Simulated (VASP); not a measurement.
Method: r2SCAN meta-GGA, VASP's PBE PAW potentials (set 64) (plane waves; VASP).

A VASP calculation is set up with these files.

### INCAR
```
ALGO = Normal
EDIFF = 1E-7
ENCUT = 520
ISIF = 2
ISMEAR = -5
LASPH = .TRUE.
LCHARG = .FALSE.
LMAXMIX = 6
LMIXTAU = .TRUE.
LORBIT = 11
LREAL = .FALSE.
LWAVE = .FALSE.
METAGGA = R2SCAN
NEDOS = 601
NELM = 100
PREC = Accurate
SYSTEM = WN
```

KPOINTS:
```
Automatic mesh
0
Gamma
16 16 14
0 0 0
```

POSCAR:
```
WN
1
    2.8574991046    -0.0000000000     0.0000000000
   -1.4287495523     2.4746667747    -0.0000000000
    0.0000000000    -0.0000000000     2.8985029142
W N
1 1
Direct
  0.0000000000   1.0000000000   0.5000000000
  0.6666670000   0.3333330000   0.0000000000
```

KPOINTS_OPT:
```
k-points along high-symmetry lines
6
Line-mode
Reciprocal
  0.000000   0.000000   0.000000 ! GAMMA
  0.500000   0.000000   0.000000 ! M

  0.500000   0.000000   0.000000 ! M
  0.333333   0.333333   0.000000 ! K

  0.333333   0.333333   0.000000 ! K
  0.000000   0.000000   0.000000 ! GAMMA

  0.000000   0.000000   0.000000 ! GAMMA
  0.000000   0.000000   0.500000 ! A

  0.000000   0.000000   0.500000 ! A
  0.500000   0.000000   0.500000 ! L

  0.500000   0.000000   0.500000 ! L
  0.333333   0.333333   0.500000 ! H

  0.333333   0.333333   0.500000 ! H
  0.000000   0.000000   0.500000 ! A

  0.500000   0.000000   0.500000 ! L
  0.500000   0.000000   0.000000 ! M

  0.333333   0.333333   0.500000 ! H
  0.333333   0.333333   0.000000 ! K
```

POTCAR, in this order: W_sv N (PBE.64 set). Program: vasp_std.

Unless said otherwise, spin-orbit coupling is left out, though it shifts the bands of the heavy elements here.

What does the run give for the energy per atom (σ→0), band gap (over mesh and band path)?

energy per atom (σ→0): -30394 meV/atom
band gap (over mesh and band path): none (metal, semimetal or under 0.01 eV)

OSZICAR:
```
...
DAV:  14    -0.607881591750E+02   -0.93065E-04   -0.28771E-05  6710   0.664E-02    0.813E-03
DAV:  15    -0.607881537682E+02    0.54068E-05   -0.22914E-06  7180   0.167E-02    0.518E-03
DAV:  16    -0.607881563345E+02   -0.25663E-05   -0.13751E-06  6490   0.130E-02    0.214E-03
DAV:  17    -0.607881533782E+02    0.29563E-05   -0.17023E-07  4072   0.520E-03    0.499E-04
DAV:  18    -0.607881538196E+02   -0.44147E-06   -0.20627E-08  3160   0.208E-03    0.153E-04
DAV:  19    -0.607881538239E+02   -0.42405E-08   -0.45151E-09  3145   0.809E-04
   1 F= -.60788154E+02 E0= -.60788154E+02  d E =0.000000E+00
       N       E                     dE             ncg
```

The structure comes from a computed database's WN entry (P-6m2); how it stands against other phases isn't given here. It was relaxed first. The electron count is odd and the run is not spin-polarised, which forces a metal.
